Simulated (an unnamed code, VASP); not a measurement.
# In2O: VASP beside the unnamed code, part 2 of 2

Wanted: the spread between two codes on one cell, functional and k mesh. The cell is generated by rule, not measured, and may not be a known phase. The cell is taken from a series of runs on this material, whose earlier steps may have relaxed, scaled, displaced or heated it; both programs get it as it stands.

VASP 6.6.1 and the unnamed code.

So far. Step 2 (unnamed code: single point, PBEsol, pair 1): The run ends at a pressure of 0.16 GPa, with forces up to 0.16 eV/Å. Step 3 (VASP: single point, PBEsol, pair 1): The run ends at a pressure of 0.30 GPa, with forces up to 0.15 eV/Å.

The structure was built from a prototype and need not be the compound's stable phase.

## 5. The unnamed code: single point, PBEsol, pair 2

Level of this step: the unnamed code beside VASP: Kohn-Sham DFT, plane waves, PBEsol (unnamed code).

With cell and atoms fixed, the geometry can't cause a difference; cores, projectors, grids and the points listed under the comparison can.

The cell is taken from a series of runs on this material, whose earlier steps may have relaxed, scaled, displaced or heated it; both programs get it as it stands.

Input file input.yaml:

```yaml
crystal:
  lattice:
    - [5.0239327562, 0.0, 0.0]
    - [0.0, 5.0239327562, 0.0]
    - [0.0, 0.0, 10.0478655124]
  atoms:
    - { symbol: O, position: [-0.0197046724, 0.0197046724, 0.0] }
    - { symbol: O, position: [0.0197046724, -0.0197046724, 0.5] }
    - { symbol: O, position: [0.4802953276, 0.5197046724, 0.25] }
    - { symbol: O, position: [0.5197046724, 0.4802953276, 0.75] }
    - { symbol: In, position: [0.251464864, 0.248535136, 0.125] }
    - { symbol: In, position: [0.248535136, 0.251464864, 0.625] }
    - { symbol: In, position: [0.751464864, 0.748535136, 0.125] }
    - { symbol: In, position: [0.748535136, 0.751464864, 0.625] }
    - { symbol: In, position: [0.75, 0.25, 0.375] }
    - { symbol: In, position: [0.75, 0.25, 0.875] }
    - { symbol: In, position: [0.25, 0.75, 0.375] }
    - { symbol: In, position: [0.25, 0.75, 0.875] }
kpoints:
  mp_grid: { grid: [8, 8, 4] }
hamiltonian:
  xc: pbesol
scf:
  occupations: { method: methfessel_paxton, width: 0.2 }
output:
  forces: true
  stress: true
  eigenvalues: true
```

Launch:

```bash
dft run input.yaml --threads 8 --pin off --max-ram 14336MiB --backend cpu --events-out ev --progress --plain --runs-dir out
```

Numbers of over 12 decimals in the logs are rounded to 6 here.

Log:

```text
[...]
Crystal: 12 atoms, lattice volume = 253.607 Å³
Basis set: ecut = 420 eV, 5013 PW (Γ), exchange–correlation on 72×72×144 points (8 copies of the dense FFT grid, shifted against one another)
Bands: 77, of which v1, the nominal top of the filled ones, is band 64 counted from 1 (63 counted from 0)
Symmetry: 8 space group operations
[...]
k-points: 63 of 256
[...]
k-point 0: bands = [... 60 lower, 7.0595, 8.7694, 8.8075, 9.3721, 9.6354, 10.2115, 10.2265, 10.5164, ... 9 higher]
  k-point 1: bands = [... 60 lower, 7.2702, 8.0436, 9.4248, 9.6792, 9.7085, 10.1324, 10.1447, 10.3379, ... 9 higher]
  k-point 2: bands = [... 60 lower, 7.4903, 7.4903, 9.6880, 9.6880, 9.8878, 9.8878, 10.2147, 10.2147, ... 9 higher]
  k-point 62: bands = [... 60 lower, 8.3480, 8.3480, 8.3815, 8.3815, 8.8049, 8.8049, 8.9192, 8.9192, ... 9 higher]
[key lines of the parts left out:]
SCF converged after 7 iterations
Free energy (F): -46440.237369 eV
Fermi energy:    8.877412 eV
P = ⅓ Tr σ = 0.5262 GPa (5.262 kbar)
```

It took 5.8 s on 8 threads of Intel Xeon Platinum 8488C (Sapphire Rapids), shared host; peak memory 1.7 GiB.

The run ends at a pressure of 0.53 GPa, with forces up to 0.17 eV/Å.

## 6. VASP: single point, PBEsol, pair 2

The same cell, functional, mesh and smearing now go to VASP, with its own data sets.

Input file INCAR:

```
SYSTEM = In2O
PREC = Accurate
ENCUT = 600
EDIFF = 1E-06
NELM = 120
ISMEAR = 1
SIGMA = 0.2
LREAL = .FALSE.
ALGO = Normal
GGA = PS
NBANDS = 79
LORBIT = 11
LWAVE = .FALSE.
LCHARG = .FALSE.
ISIF = 2
LASPH = .TRUE.
GGA_COMPAT = .FALSE.
KPAR = 2
```

Input file POSCAR:

```
In2O
1.0
    5.0239327562      0.0000000000      0.0000000000
    0.0000000000      5.0239327562      0.0000000000
    0.0000000000      0.0000000000     10.0478655124
O In
4 8
Direct
    0.9802953276      0.0197046724      0.0000000000
    0.0197046724      0.9802953276      0.5000000000
    0.4802953276      0.5197046724      0.2500000000
    0.5197046724      0.4802953276      0.7500000000
    0.2514648640      0.2485351360      0.1250000000
    0.2485351360      0.2514648640      0.6250000000
    0.7514648640      0.7485351360      0.1250000000
    0.7485351360      0.7514648640      0.6250000000
    0.7500000000      0.2500000000      0.3750000000
    0.7500000000      0.2500000000      0.8750000000
    0.2500000000      0.7500000000      0.3750000000
    0.2500000000      0.7500000000      0.8750000000
```

Input file KPOINTS:

```
Automatic mesh
0
Gamma
8 8 4
0 0 0
```

PAW data sets: O and In_d (PBE family, release 64).

Launch:

```bash
mpirun -np 2 vasp_std
```

Log:

```text
[banner, memory and clock lines left out]
running    2 mpi-ranks, on    1 nodes
[...]
[... a notice as in an earlier step ...]

 LDA part: xc-table for (Slater+PW92), standard interpolation
 POSCAR, INCAR and KPOINTS ok, starting setup
[...]
entering main loop
       N       E                     dE             d eps       ncg     rms          rms(c)
DAV:   1     0.174533279401E+04    0.17453E+04   -0.62343E+04 10082   0.242E+03
DAV:   2     0.322621329959E+03   -0.14227E+04   -0.13725E+04  9954   0.660E+02
DAV:   3    -0.100163384654E+02   -0.33264E+03   -0.31338E+03 10540   0.275E+02
DAV:   4    -0.565467853191E+02   -0.46530E+02   -0.45011E+02 12676   0.943E+01
[...]
DAV:  14    -0.485203768252E+02    0.93653E-05   -0.55508E-05 13350   0.575E-02    0.234E-02
DAV:  15    -0.485203744088E+02    0.24164E-05   -0.81131E-06 11004   0.185E-02    0.950E-03
DAV:  16    -0.485203741914E+02    0.21744E-06   -0.53322E-06 10178   0.927E-03
   1 F= -.48520374E+02 E0= -.48524058E+02  d E =0.110520E-01
```

OUTCAR, selected parts (step 6):

```text
  Total        1.0468755      1.0468755      1.0169442     -0.2574565      0.0000000      0.0000000
  in kB        6.6136954      6.6136954      6.4246025     -1.6264957      0.0000000      0.0000000
  external PRESSURE =       6.5506644 kB  Pullay stress =       0.0000000 kB

 POSITION                                       TOTAL-FORCE (eV/Angst)
 -----------------------------------------------------------------------------------
      4.92494      0.09899      0.00000        -0.103210      0.103210      0.053020
      0.09899      4.92494      5.02393         0.103210     -0.103210      0.053020
      2.41297      2.61096      2.51197        -0.103210      0.103210     -0.053020
      2.61096      2.41297      7.53590         0.103210     -0.103210     -0.053020
      1.26334      1.24862      1.25598         0.124940     -0.124940     -0.000000
      1.24862      1.26334      6.27992        -0.124940      0.124940     -0.000000
      3.77531      3.76059      1.25598         0.124940     -0.124940     -0.000000
      3.76059      3.77531      6.27992        -0.124940      0.124940      0.000000
      3.76795      1.25598      3.76795        -0.000000      0.000000      0.000000
      3.76795      1.25598      8.79188        -0.000000      0.000000      0.000000
      1.25598      3.76795      3.76795        -0.000000     -0.000000      0.000000
      1.25598      3.76795      8.79188        -0.000000     -0.000000      0.000000
 -----------------------------------------------------------------------------------
    total drift:                                0.000000     -0.000000     -0.000000

  FREE ENERGIE OF THE ION-ELECTRON SYSTEM (eV)
  ---------------------------------------------------
  free  energy   TOTEN  =       -48.5203741914 eV

  energy  without entropy=      -48.5314261621  energy(sigma->0) =      -48.52405818

[... 2 parts as in an earlier step ...]

[... 1 further part left out ...]
[key lines of the parts left out:]
E-fermi :   6.2517
```

The run ends at a pressure of 0.66 GPa, with forces up to 0.18 eV/Å.

## 7. Side by side

The two programs side by side:

```
      quantity  unnamed  VASP  difference
pressure (GPa)    0.53  0.66       -0.13
```

Forces on 8 of the 12 atoms, those with the largest forces and the largest differences (eV/Å; atoms numbered as in POSCAR):

```
atom        unnamed x, y, z           VASP x, y, z
  O1   -0.116, 0.116, 0.049   -0.103, 0.103, 0.053
  O2   0.116, -0.116, 0.049   0.103, -0.103, 0.053
  O3  -0.116, 0.116, -0.049  -0.103, 0.103, -0.053
  O4  0.116, -0.116, -0.049  0.103, -0.103, -0.053
 In5   0.123, -0.123, 0.000   0.125, -0.125, 0.000
 In6   -0.123, 0.123, 0.000   -0.125, 0.125, 0.000
 In7   0.123, -0.123, 0.000   0.125, -0.125, 0.000
 In8   -0.123, 0.123, 0.000   -0.125, 0.125, 0.000
```

The forces differ by 6.5 meV/Å r.m.s., which is 8.3 % of the r.m.s. force of 0.078 eV/Å (both taken over all components).

## 8. VASP: single point, PBEsol, pair 3

With cell and atoms fixed, the geometry can't cause a difference; cores, projectors, grids and the points listed under the comparison can.

INCAR is that of step 6.

Input file POSCAR:

```
In2O
1.0
    5.0239327562      0.0000000000      0.0000000000
    0.0000000000      5.0239327562      0.0000000000
    0.0000000000      0.0000000000     10.0478655124
O In
4 8
Direct
    0.9690355147      0.0309644853      0.0000000000
    0.0309644853      0.9690355147      0.5000000000
    0.4690355147      0.5309644853      0.2500000000
    0.5309644853      0.4690355147      0.7500000000
    0.2523019292      0.2476980708      0.1250000000
    0.2476980708      0.2523019292      0.6250000000
    0.7523019292      0.7476980708      0.1250000000
    0.7476980708      0.7523019292      0.6250000000
    0.7500000000      0.2500000000      0.3750000000
    0.7500000000      0.2500000000      0.8750000000
    0.2500000000      0.7500000000      0.3750000000
    0.2500000000      0.7500000000      0.8750000000
```

KPOINTS is that of step 6.

Launch:

```bash
mpirun -np 2 vasp_std
```

Log:

```text
[... set-up lines as in an earlier step ...]
 entering main loop
       N       E                     dE             d eps       ncg     rms          rms(c)
DAV:   1     0.174578392237E+04    0.17458E+04   -0.62279E+04 10055   0.241E+03
DAV:   2     0.322488205665E+03   -0.14233E+04   -0.13737E+04  9954   0.659E+02
DAV:   3    -0.105143961811E+02   -0.33300E+03   -0.31407E+03 10582   0.275E+02
DAV:   4    -0.564743926995E+02   -0.45960E+02   -0.44475E+02 12676   0.943E+01
[...]
DAV:  14    -0.485438407762E+02    0.39534E-05   -0.36308E-05 12220   0.427E-02    0.225E-02
DAV:  15    -0.485438355302E+02    0.52460E-05   -0.17781E-05 11804   0.221E-02    0.660E-03
DAV:  16    -0.485438357068E+02   -0.17661E-06   -0.31299E-06  9092   0.944E-03
   1 F= -.48543836E+02 E0= -.48545563E+02  d E =0.518085E-02
```

From OUTCAR (step 8):

```text
  Total        2.3952195      2.3952195      2.3428508     -1.0207690      0.0000000     -0.0000000
  in kB       15.1319348     15.1319348     14.8010920     -6.4487655      0.0000000     -0.0000000
  external PRESSURE =      15.0216538 kB  Pullay stress =       0.0000000 kB

 POSITION                                       TOTAL-FORCE (eV/Angst)
 -----------------------------------------------------------------------------------
      4.86837      0.15556      0.00000         0.055485     -0.055485      0.262743
      0.15556      4.86837      5.02393        -0.055485      0.055485      0.262743
      2.35640      2.66753      2.51197         0.055485     -0.055485     -0.262743
      2.66753      2.35640      7.53590        -0.055485      0.055485     -0.262743
      1.26755      1.24442      1.25598         0.175176     -0.175176      0.000000
      1.24442      1.26755      6.27992        -0.175176      0.175176      0.000000
      3.77951      3.75638      1.25598         0.175176     -0.175176      0.000000
      3.75638      3.77951      6.27992        -0.175176      0.175176      0.000000
      3.76795      1.25598      3.76795         0.000000      0.000000      0.000000
      3.76795      1.25598      8.79188         0.000000      0.000000      0.000000
      1.25598      3.76795      3.76795         0.000000      0.000000      0.000000
      1.25598      3.76795      8.79188         0.000000      0.000000      0.000000
 -----------------------------------------------------------------------------------
    total drift:                                0.000000      0.000000      0.000000

  FREE ENERGIE OF THE ION-ELECTRON SYSTEM (eV)
  ---------------------------------------------------
  free  energy   TOTEN  =       -48.5438357068 eV

  energy  without entropy=      -48.5490165547  energy(sigma->0) =      -48.54556266

[... 2 parts as in an earlier step ...]

[... 1 further part left out ...]
[key lines of the parts left out:]
E-fermi :   6.2682
```

The run ends at a pressure of 1.50 GPa, with forces up to 0.27 eV/Å.

## 9. The unnamed code: single point, PBEsol, pair 3

The same cell, functional, mesh and smearing now go to the unnamed code, which takes its cutoff from its data sets.

The cell is taken from a series of runs on this material, whose earlier steps may have relaxed, scaled, displaced or heated it; both programs get it as it stands.

Input file input.yaml:

```yaml
crystal:
  lattice:
    - [5.0239327562, 0.0, 0.0]
    - [0.0, 5.0239327562, 0.0]
    - [0.0, 0.0, 10.0478655124]
  atoms:
    - { symbol: O, position: [-0.0309644853, 0.0309644853, 0.0] }
    - { symbol: O, position: [0.0309644853, -0.0309644853, 0.5] }
    - { symbol: O, position: [0.4690355147, 0.5309644853, 0.25] }
    - { symbol: O, position: [0.5309644853, 0.4690355147, 0.75] }
    - { symbol: In, position: [0.2523019292, 0.2476980708, 0.125] }
    - { symbol: In, position: [0.2476980708, 0.2523019292, 0.625] }
    - { symbol: In, position: [0.7523019292, 0.7476980708, 0.125] }
    - { symbol: In, position: [0.7476980708, 0.7523019292, 0.625] }
    - { symbol: In, position: [0.75, 0.25, 0.375] }
    - { symbol: In, position: [0.75, 0.25, 0.875] }
    - { symbol: In, position: [0.25, 0.75, 0.375] }
    - { symbol: In, position: [0.25, 0.75, 0.875] }
kpoints:
  mp_grid: { grid: [8, 8, 4] }
hamiltonian:
  xc: pbesol
scf:
  occupations: { method: methfessel_paxton, width: 0.2 }
output:
  forces: true
  stress: true
  eigenvalues: true
```

Launch:

```bash
dft run input.yaml --threads 8 --pin off --max-ram 14336MiB --backend cpu --events-out ev --progress --plain --runs-dir out
```

Log:

```text
[...]
Crystal: 12 atoms, lattice volume = 253.607 Å³
Basis set: ecut = 420 eV, 5013 PW (Γ), exchange–correlation on 72×72×144 points (8 copies of the dense FFT grid, shifted against one another)
Bands: 77, of which v1, the nominal top of the filled ones, is band 64 counted from 1 (63 counted from 0)
Symmetry: 8 space group operations
[...]
k-points: 63 of 256
[...]
k-point 0: bands = [... 60 lower, 7.0862, 8.7130, 8.8227, 9.1473, 9.6259, 10.2360, 10.2886, 10.8326, ... 9 higher]
  k-point 1: bands = [... 60 lower, 7.2687, 8.0293, 9.2262, 9.6281, 9.6977, 10.1775, 10.1914, 10.6242, ... 9 higher]
  k-point 2: bands = [... 60 lower, 7.4793, 7.4793, 9.5937, 9.5937, 9.8645, 9.8645, 10.4240, 10.4240, ... 9 higher]
  k-point 62: bands = [... 60 lower, 8.2905, 8.2905, 8.3680, 8.3680, 8.7925, 8.7925, 9.0590, 9.0590, ... 9 higher]
[key lines of the parts left out:]
SCF converged after 8 iterations
Free energy (F): -46440.268380 eV
Fermi energy:    8.893602 eV
P = ⅓ Tr σ = 1.3780 GPa (13.780 kbar)
```

Wall time 6.1 s (8 threads of Intel Xeon Platinum 8488C (Sapphire Rapids), shared host); peak memory 1.7 GiB.

The run ends at a pressure of 1.38 GPa, with forces up to 0.26 eV/Å.

## 10. Side by side

Both answers:

```
      quantity  unnamed  VASP  difference
pressure (GPa)    1.38  1.50       -0.12
```

Forces on 7 of the 12 atoms, those with the largest forces and the largest differences (eV/Å; atoms numbered as in POSCAR):

```
atom        unnamed x, y, z           VASP x, y, z
  O1   0.036, -0.036, 0.254   0.055, -0.055, 0.263
  O2   -0.036, 0.036, 0.254   -0.055, 0.055, 0.263
  O3  0.036, -0.036, -0.254  0.055, -0.055, -0.263
  O4  -0.036, 0.036, -0.254  -0.055, 0.055, -0.263
 In5   0.172, -0.172, 0.000   0.175, -0.175, 0.000
 In6   -0.172, 0.172, 0.000   -0.175, 0.175, 0.000
 In7   0.172, -0.172, 0.000   0.175, -0.175, 0.000
```

The forces differ by 10.0 meV/Å r.m.s., which is 8.1 % of the r.m.s. force of 0.123 eV/Å (both taken over all components).

## 11. What came out

```yaml
r_m_s_force_difference_single_point_pbesol_pair_1: 3.5 meV/Å
r_m_s_force_difference_single_point_pbesol_pair_2: 6.5 meV/Å
r_m_s_force_difference_single_point_pbesol_pair_3: 10.0 meV/Å
```

What this shows: The r.m.s. force difference is 10.0 meV/Å (single point, PBEsol, pair 3), within the 12 meV/Å picked in this series as the mark of a large difference. 1 further pair of this series is not shown here. How closely two codes agree says nothing of how well the functional describes the real material.

[Lines on the potential files, build, host, timing and source positions are cut from VASP's logs without a mark.]

[Logs are printed without paths, hosts, clocks, repeated set-up lines and the standing remarks that a program may print on its own settings, such as how far it seeks lower states.]

[Hosts, paths, dates, database ids (printed as entryN), source tags and the programs' standing remarks are cut or masked in the printed files.]

[VASP runs that did not converge can be left out without a line of their own.]
